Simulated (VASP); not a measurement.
Given:

```
Rh
1.0
    6.63334     0.00000     0.00000
    0.00000     2.70805     0.00000
    0.00000     0.00000    24.49845
Rh
12
Direct
  0.16667   0.75000   0.32449
  0.50000   0.25000   0.35641
  0.83333   0.75000   0.38832
  0.16667   0.25000   0.42023
  0.50000   0.75000   0.45214
  0.83333   0.25000   0.48405
  0.16667   0.75000   0.51596
  0.50000   0.25000   0.54787
  0.83333   0.75000   0.57978
  0.16667   0.25000   0.61169
  0.50000   0.75000   0.64360
  0.83333   0.25000   0.67551
```

Method: PBE GGA, VASP's PBE PAW potentials (set 64) (plane waves; VASP). Settings: PREC = Normal, EDIFF = 1E-5, 400 eV cut-off, 4×10×1 Γ-centred mesh, first-order Methfessel-Paxton smearing of 0.10 eV, potentials Rh_pv.

The ions are relaxed. What does this cell relax into?

```
Rh
1.0
    6.63334     0.00000     0.00000
    0.00000     2.70805     0.00000
    0.00000     0.00000    24.49845
Rh
12
Direct
  0.17077   0.75000   0.33033
  0.49850   0.25000   0.35931
  0.83028   0.75000   0.38574
  0.16488   0.25000   0.42192
  0.50228   0.75000   0.45336
  0.83493   0.25000   0.48362
  0.16507   0.75000   0.51638
  0.49772   0.25000   0.54664
  0.83512   0.75000   0.57808
  0.16972   0.25000   0.61426
  0.50150   0.75000   0.64069
  0.82923   0.25000   0.66967
```

How much energy does the relaxation gain?

The energy (σ→0) changes by -15.1 meV/atom, in 10 ionic steps.

```csv
step,E(σ→0) (eV),max force (eV/Å),pressure (GPa),volume (Å³)
1,-81.7162,0.878,-3.39,440.08
2,-81.8142,0.511,-3.01,440.08
3,-81.8474,0.439,-2.55,440.08
4,-81.8727,0.250,-2.39,440.08
5,-81.8829,0.178,-2.16,440.08
6,-81.8937,0.090,-1.93,440.08
7,-81.8948,0.077,-1.81,440.08
8,-81.8962,0.038,-1.82,440.08
9,-81.8962,0.048,-1.83,440.08
10,-81.8968,0.022,-1.83,440.08
```

The cell is a thin slab with vacuum, built from Rh (fcc): (211) face.
